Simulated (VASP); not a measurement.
Consider the following.

```
Cs
1.0
   -3.07319     3.07319     3.07319
    3.07319    -3.07319     3.07319
    3.07319     3.07319    -3.07319
Cs
1
Cartesian
  0.00000   0.00000   0.00000
```

Computed with PBE GGA, VASP's PBE PAW potentials (set 64) (plane waves; VASP 6.6.1). Numerical set-up: 480 eV cut-off, 8×8×8 Γ-centred mesh, first-order Methfessel-Paxton smearing of 0.10 eV, potentials Cs_sv.

Energy and stress use the plane-wave basis of the starting cell.

Task: The ions, cell shape and volume at an external pressure of 10.0 GPa are relaxed. Predict the relaxed structure.

Result: 
```
Cs
1.0
   -2.09469     2.09469     2.09469
    2.09469    -2.09469     2.09469
    2.09469     2.09469    -2.09469
Cs
1
Cartesian
  0.00000   0.00000   0.00000
```
Space group Im-3m (229), at a tolerance of 0.03 Å.

Task: How do energy and volume change from the first to the last step?

Result: The energy (σ→0) changes by +1230.7 meV/atom and the volume by -68.3 %, in 3 ionic steps.

The compound is Cs in the bcc structure. This run relaxes it under an external pressure of 10 GPa. Symmetry was kept, so distortions that lower it aren't found. Real caesium is no longer bcc at this pressure, so the relaxed cell is a hypothetical one, not the stable phase.
